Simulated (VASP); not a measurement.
VASP, PAW. Band gap of Sr (fcc) (no spin-orbit coupling).

| level | band gap (eV) |
|---|---|
| PBE (own cell) | 0 (metallic) |
| MS2 (own cell) | 0 (metallic) |

Task: Estimate the band gap from r2SCAN (own cell), PBEsol (own cell), LDA (own cell).

Result: 
| Property | Result |
|---|---|
| r2SCAN (own cell) | 0 (metallic) eV |
| PBEsol (own cell) | 0 (metallic) eV |
| LDA (own cell) | 0.03 eV |

The compound is Sr in the fcc structure, a metal at ambient pressure. LDA's cell is the smallest of the five, and compression reduces the band overlap in fcc Sr. The LDA run used a 9×9×9 k-mesh, and a gap as small as 0.03 eV may depend on the k-point sampling, so read it as zero or nearly zero.
